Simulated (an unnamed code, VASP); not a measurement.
# WSeS: VASP beside the unnamed code

One calculation is typed for both programs; each brings its own data sets. How far apart do they land? The cell is taken from a series of runs on this material, whose earlier steps may have relaxed, scaled, displaced or heated it; both programs get it as it stands.

Calculated with the unnamed code; plane waves, with VASP 6.6.1 beside it; PBEsol.

## 1. The starting structure

The cell holds 3 atoms: 1 W, 1 S and 1 Se. Its edges and angles: a = 3.207 Å, b = 3.207 Å, c = 30.400 Å, α = 90.0°, β = 90.0°, γ = 120.0°. Vacuum lies along c.

## 2. VASP: zone-centre phonons, PBEsol

Second derivatives magnify differences that forces hide, and they need a tight electronic threshold.

Lines of VASP's logs that name or quote its potential files are left out.

File INCAR:

```
SYSTEM = WSeS
PREC = Accurate
ENCUT = 600
EDIFF = 1E-08
NELM = 120
ISMEAR = 0
SIGMA = 0.01
LREAL = .FALSE.
ALGO = Normal
GGA = PS
NBANDS = 15
LASPH = .TRUE.
LORBIT = 11
LWAVE = .FALSE.
LCHARG = .FALSE.
ISIF = 2
IBRION = 8
LEPSILON = .TRUE.
GGA_COMPAT = .FALSE.
EFERMI = MIDGAP
NELMDL = -8
KPAR = 2
```

File POSCAR:

```
WSeS
1.0
    3.2069649375      0.0000000000      0.0000000000
   -1.6034824687      2.7773131049      0.0000000000
    0.0000000000      0.0000000000     30.4000000000
W S Se
1 1 1
Direct
    0.3333333333      0.6666666667      0.3297467033
    0.6666666666      0.3333333334      0.3801864955
    0.6666666666      0.3333333334      0.2736194327
```

File KPOINTS:

```
Automatic mesh
0
Gamma
12 12 1
0 0 0
```

The projector-augmented-wave data sets are W, S and Se (PBE family, release 64).

Run with:

```bash
mpirun -np 2 vasp_std
```

Numbers of over 12 decimals in the logs are rounded to 6 here.

Log:

```text
[banner, memory and clock lines left out]
running    2 mpi-ranks, on    1 nodes
 distrk:  each k-point on    1 cores,    2 groups
 distr:  one band on    1 cores,    1 groups

 POSCAR found type information on POSCAR W S Se
 POSCAR found :  3 types and       3 ions
|                                                                             |
|               ----> ADVICE to this user running VASP <----                  |
|                                                                             |
|     You enforced a specific xc type in the INCAR file but a different       |
|     [... a line on the potential file left out ...]
|     I HOPE YOU KNOW WHAT YOU ARE DOING!                                     |
|                                                                             |

 LDA part: xc-table for (Slater+PW92), standard interpolation
 POSCAR, INCAR and KPOINTS ok, starting setup
 FFT: planning ... GRIDC
 FFT: planning ... GRID_SOFT
 FFT: planning ... GRID
 WAVECAR not read
 entering main loop
       N       E                     dE             d eps       ncg     rms          rms(c)
DAV:   1     0.143141398788E+03    0.14314E+03   -0.58877E+03   570   0.930E+02
DAV:   2    -0.676566485018E+01   -0.14991E+03   -0.13807E+03   997   0.164E+02
DAV:   3    -0.250762842113E+02   -0.18311E+02   -0.18168E+02   801   0.719E+01
DAV:   4    -0.254721374561E+02   -0.39585E+00   -0.39341E+00   775   0.131E+01
DAV:   5    -0.254807468174E+02   -0.86094E-02   -0.86041E-02   745   0.185E+00
DAV:   6    -0.254810904195E+02   -0.34360E-03   -0.34356E-03   773   0.379E-01
DAV:   7    -0.254811090676E+02   -0.18648E-04   -0.18648E-04   811   0.846E-02
DAV:   8    -0.254811099358E+02   -0.86825E-06   -0.86822E-06   813   0.177E-02    0.260E+01
DAV:   9    -0.245026192633E+02    0.97849E+00   -0.25106E+00   862   0.118E+01    0.110E+01
DAV:  10    -0.243596111720E+02    0.14301E+00   -0.11243E+00   773   0.803E+00    0.548E+00
DAV:  11    -0.242798620172E+02    0.79749E-01   -0.16576E-01   689   0.364E+00    0.801E-01
DAV:  12    -0.242790861909E+02    0.77583E-03   -0.30437E-02   794   0.117E+00    0.416E-01
DAV:  13    -0.242772895308E+02    0.17967E-02   -0.68601E-03   773   0.604E-01    0.163E-01
DAV:  14    -0.242772680307E+02    0.21500E-04   -0.72224E-04   787   0.217E-01    0.605E-02
[...]
DAV:  25    -0.242777918361E+02   -0.16428E-05   -0.24045E-08   730   0.465E-04    0.167E-04
DAV:  26    -0.242777934200E+02   -0.15839E-05   -0.26127E-08   659   0.429E-04    0.111E-04
DAV:  27    -0.242777940317E+02   -0.61174E-06   -0.59378E-09   689   0.232E-04    0.137E-04
DAV:  28    -0.242777942989E+02   -0.26718E-06   -0.12664E-09   642   0.165E-04    0.282E-05
DAV:  29    -0.242777943534E+02   -0.54497E-07    0.27708E-10   635   0.860E-05    0.588E-05
DAV:  30    -0.242777943812E+02   -0.27745E-07    0.58097E-10   600   0.393E-05    0.140E-05
DAV:  31    -0.242777943946E+02   -0.13418E-07    0.60089E-10   481   0.281E-05    0.170E-05
DAV:  32    -0.242777943952E+02   -0.60663E-09    0.67653E-10   628   0.117E-05
   1 F= -.24277794E+02 E0= -.24277794E+02  d E =0.000000E+00
 Linear response reoptimize wavefunctions to high precision
DAV:   1    -0.242777943963E+02   -0.11112E-08    0.66878E-10   530   0.682E-06
DAV:   2    -0.242777943964E+02   -0.68212E-10    0.68011E-10   635   0.257E-06
 Linear response G [H, r] |phi>, progress :
  Direction:   1
       N       E                     dE             d eps       ncg     rms
RMM:   1    -0.100132142162E+03   -0.10013E+03   -0.73817E+01  1521   0.767E+01
RMM:   2    -0.789135284519E+02    0.21219E+02   -0.11049E+01   978   0.233E+01
RMM:   3    -0.790265662855E+02   -0.11304E+00   -0.36116E-01   995   0.335E+00
RMM:   4    -0.790325190410E+02   -0.59528E-02   -0.20448E-02  1039   0.711E-01
RMM:   5    -0.790324988227E+02    0.20218E-04   -0.16372E-03  1036   0.153E-01
RMM:   6    -0.790324650258E+02    0.33797E-04   -0.32678E-04  1049   0.374E-02
[...]
RMM:   2    -0.110117765813E+00    0.48117E-02   -0.34492E-03  3463   0.365E-01    0.174E-01
RMM:   3    -0.109545259773E+00    0.57251E-03   -0.31152E-04  3542   0.977E-02    0.104E-01
RMM:   4    -0.109349867216E+00    0.19539E-03   -0.36456E-04  3439   0.117E-01    0.140E-02
RMM:   5    -0.109390403614E+00   -0.40536E-04   -0.78190E-06  3924   0.162E-02    0.329E-03
RMM:   6    -0.109397678830E+00   -0.72752E-05   -0.26318E-07  3957   0.298E-03    0.600E-04
RMM:   7    -0.109395014427E+00    0.26644E-05    0.12665E-06  4074   0.822E-04    0.176E-04
RMM:   8    -0.109394153323E+00    0.86110E-06    0.38420E-07  4088   0.226E-04    0.617E-05
RMM:   9    -0.109394020240E+00    0.13308E-06    0.13489E-08  4123   0.658E-05    0.288E-05
RMM:  10    -0.109394026569E+00   -0.63287E-08    0.37547E-08  4004   0.445E-05    0.463E-06
 first order change of Fermi-energy  -0.78497E-04
 force on displaced ion       1 direction 1 : -20.606  -0.001   0.000
 Born effective charge ion    1 direction 1 :  -1.025   0.000  -0.000
 Linear response progress:
  Degree of freedom:   2/  6
       N       E                     dE             d eps       ncg     rms          rms(c)
RMM:   1    -0.163555899621E+00   -0.16356E+00   -0.12440E-01  1182   0.196E+00
RMM:   2    -0.151858673435E+00    0.11697E-01   -0.57065E-03   898   0.501E-01    0.183E-01
[...]
RMM:   4    -0.935173490887E-01   -0.27537E-03   -0.77877E-05  3771   0.457E-02    0.136E-02
RMM:   5    -0.934566591787E-01    0.60690E-04   -0.37443E-06  3985   0.110E-02    0.501E-03
RMM:   6    -0.934356866494E-01    0.20973E-04   -0.23875E-07  4000   0.329E-03    0.240E-03
RMM:   7    -0.934461194196E-01   -0.10433E-04    0.26029E-07  3904   0.146E-03    0.544E-04
RMM:   8    -0.934445886997E-01    0.15307E-05    0.92052E-07  4092   0.339E-04    0.143E-04
RMM:   9    -0.934439270518E-01    0.66165E-06   -0.30763E-08  4057   0.949E-05    0.743E-05
RMM:  10    -0.934439077833E-01    0.19268E-07    0.45345E-09  4166   0.291E-05    0.978E-06
RMM:  11    -0.934439370881E-01   -0.29305E-07    0.74066E-10  4184   0.996E-06    0.405E-06
RMM:  12    -0.934439403716E-01   -0.32835E-08    0.22831E-08  3905   0.636E-06    0.887E-07
 first order change of Fermi-energy   0.10758E-03
 force on displaced ion       2 direction 1 : -10.597  -0.000   0.000
 Born effective charge ion    2 direction 1 :   0.246   0.000   0.000
 Linear response progress:
  Degree of freedom:   4/  6
       N       E                     dE             d eps       ncg     rms          rms(c)
RMM:   1    -0.159291536528E+00   -0.15929E+00    0.24620E-02  1347   0.215E+00
RMM:   2    -0.155967436026E+00    0.33241E-02   -0.32494E-03   926   0.416E-01    0.351E-01
RMM:   3    -0.155859615928E+00    0.10782E-03   -0.44253E-04   966   0.128E-01    0.257E-01
RMM:   4    -0.156027524866E+00   -0.16791E-03   -0.31583E-04   953   0.814E-02    0.486E-02
RMM:   5    -0.155983484077E+00    0.44041E-04   -0.13112E-04   946   0.564E-02    0.165E-02
RMM:   6    -0.155980836618E+00    0.26475E-05   -0.42121E-06   953   0.125E-02    0.439E-03
RMM:   7    -0.155979271970E+00    0.15646E-05   -0.44129E-07  1017   0.363E-03    0.218E-03
RMM:   8    -0.155982640715E+00   -0.33687E-05   -0.21660E-08  1023   0.754E-04    0.139E-03
RMM:   9    -0.155988999947E+00   -0.63592E-05   -0.28880E-08   951   0.732E-04    0.226E-04
RMM:  10    -0.155991558405E+00   -0.25585E-05   -0.15259E-08  1009   0.378E-04    0.479E-04
RMM:  11    -0.155993963446E+00   -0.24050E-05   -0.40252E-08  1037   0.467E-04    0.991E-05
RMM:  12    -0.155995701714E+00   -0.17383E-05   -0.15644E-07  1065   0.283E-04    0.748E-05
RMM:  13    -0.155996452504E+00   -0.75079E-06   -0.41194E-07  1075   0.186E-04    0.257E-05
RMM:  14    -0.155996392795E+00    0.59709E-07    0.61315E-08  1089   0.136E-04    0.457E-05
RMM:  15    -0.155996501374E+00   -0.10858E-06   -0.21752E-07  1094   0.647E-05    0.154E-05
RMM:  16    -0.155996562076E+00   -0.60702E-07   -0.50900E-08  1092   0.376E-05    0.817E-06
RMM:  17    -0.155996548113E+00    0.13963E-07   -0.47332E-08  1088   0.268E-05    0.473E-06
RMM:  18    -0.155996559744E+00   -0.11632E-07   -0.39261E-08  1025   0.126E-05    0.278E-06
RMM:  19    -0.155996569499E+00   -0.97545E-08   -0.18625E-10   967   0.798E-06    0.165E-06
 first order change of Fermi-energy   0.89783E+00
 force on displaced ion       2 direction 3 :   0.000  -0.000 -18.017
 Born effective charge ion    2 direction 3 :   0.000  -0.000   0.031
 Linear response progress:
  Degree of freedom:   5/  6
       N       E                     dE             d eps       ncg     rms          rms(c)
RMM:   1    -0.695281390261E-01   -0.69528E-01    0.35812E-02  5314   0.148E+00
RMM:   2    -0.686471379580E-01    0.88100E-03   -0.17717E-03  3640   0.292E-01    0.938E-02
RMM:   3    -0.687407071640E-01   -0.93569E-04   -0.66426E-05  3706   0.461E-02    0.564E-02
RMM:   4    -0.688939440336E-01   -0.15324E-03   -0.28623E-05  3816   0.319E-02    0.683E-03
RMM:   5    -0.688594796543E-01    0.34464E-04   -0.41899E-07  3888   0.646E-03    0.204E-03
RMM:   6    -0.688492097308E-01    0.10270E-04    0.10351E-07  4050   0.182E-03    0.533E-04
RMM:   7    -0.688525147113E-01   -0.33050E-05    0.23002E-07  3887   0.730E-04    0.161E-04
RMM:   8    -0.688520595559E-01    0.45516E-06    0.18720E-07  4116   0.158E-04    0.290E-05
RMM:   9    -0.688518355872E-01    0.22397E-06    0.41187E-08  4103   0.414E-05    0.127E-05
RMM:  10    -0.688517398244E-01    0.95763E-07    0.14700E-08  4093   0.166E-05    0.309E-06
RMM:  11    -0.688517356542E-01    0.41703E-08   -0.10696E-08  4092   0.531E-06    0.242E-06
 first order change of Fermi-energy   0.59141E-04
 force on displaced ion       3 direction 1 :  -9.253  -0.000  -0.000
 Born effective charge ion    3 direction 1 :   0.779   0.000  -0.000
 Linear response progress:
  Degree of freedom:   6/  6
       N       E                     dE             d eps       ncg     rms          rms(c)
RMM:   1    -0.134188834296E+00   -0.13419E+00    0.71972E-02  1312   0.158E+00
RMM:   2    -0.132720378352E+00    0.14685E-02   -0.29190E-03   921   0.362E-01    0.280E-01
RMM:   3    -0.132574390906E+00    0.14599E-03   -0.34508E-04   971   0.109E-01    0.221E-01
RMM:   4    -0.132655207760E+00   -0.80817E-04   -0.32429E-04   963   0.807E-02    0.460E-02
RMM:   5    -0.132618886726E+00    0.36321E-04   -0.10047E-04   931   0.498E-02    0.120E-02
RMM:   6    -0.132618267299E+00    0.61943E-06   -0.56427E-06   983   0.142E-02    0.225E-03
RMM:   7    -0.132620499440E+00   -0.22321E-05   -0.30248E-07   984   0.286E-03    0.119E-03
RMM:   8    -0.132623453370E+00   -0.29539E-05   -0.25519E-08  1007   0.752E-04    0.747E-04
RMM:   9    -0.132629885459E+00   -0.64321E-05   -0.91007E-08   947   0.114E-03    0.349E-04
RMM:  10    -0.132635418356E+00   -0.55329E-05   -0.92855E-08  1049   0.948E-04    0.225E-04
RMM:  11    -0.132637501590E+00   -0.20832E-05   -0.26484E-09  1084   0.482E-04    0.958E-05
RMM:  12    -0.132639056432E+00   -0.15548E-05   -0.66366E-08  1080   0.403E-04    0.604E-05
RMM:  13    -0.132639181337E+00   -0.12491E-06   -0.26746E-08  1113   0.304E-04    0.431E-05
RMM:  14    -0.132639284821E+00   -0.10348E-06   -0.18233E-07  1118   0.137E-04    0.238E-05
RMM:  15    -0.132639324403E+00   -0.39582E-07   -0.25553E-07  1119   0.775E-05    0.106E-05
RMM:  16    -0.132639365886E+00   -0.41482E-07   -0.86664E-08  1119   0.681E-05    0.827E-06
RMM:  17    -0.132639383647E+00   -0.17761E-07   -0.10398E-07  1077   0.218E-05    0.260E-06
RMM:  18    -0.132639384497E+00   -0.84977E-09   -0.33401E-08   996   0.104E-05    0.238E-06
 first order change of Fermi-energy  -0.16563E+00
 force on displaced ion       3 direction 3 :  -0.000  -0.000 -17.055
 Born effective charge ion    3 direction 3 :   0.000   0.000   0.054
 Born effective charges drift removed
 Linear response finished
```

(Continued in part 2 of 3.)

[Lines on the potential files, build, host, timing and source positions are cut from VASP's logs without a mark.]

[Logs are printed without paths, hosts, clocks, repeated set-up lines and the standing remarks that a program may print on its own settings, such as how far it seeks lower states.]

[Hosts, paths, dates, database ids (printed as entryN), source tags and the programs' standing remarks are cut or masked in the printed files.]

[VASP runs that did not converge can be left out without a line of their own.]
